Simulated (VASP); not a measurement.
C (space group Fd-3m): the band gap from VASP (plane waves, PAW) at several levels of theory. Gaps are without spin-orbit coupling. Each level names its cell: its own relaxed one, PBE's, or the starting one. A gap is the smallest over the k-mesh and a band path; hybrids may have named points in place of the path, and GW has the mesh alone.

| level | band gap (eV) |
|---|---|
| LDA (own cell) | 4.16 |
| PBEsol (own cell) | 4.03 |
| r2SCAN (own cell) | 4.33 |
| HSE06 (PBE cell) | 5.29 |

The cell of the LDA (own cell) run:

```xyz
2
Lattice="0.0000 1.7679 1.7679 1.7679 0.0000 1.7679 1.7679 1.7679 0.0000" Properties=species:S:1:pos:R:3 pbc="T T T"
C      1.7679     1.7679     1.7679
C      2.6518     2.6518     2.6518
```

Only levels that ran to the end are used. Left out are those held back, those with too coarse a band path, GW runs whose mesh misses a band edge, hybrids' fits of cells that aren't cubic and levels without matching references; a question may draw on a part of the rest.

The structure comes from a computed database's C entry (Fd-3m); how it stands against other phases isn't given here.
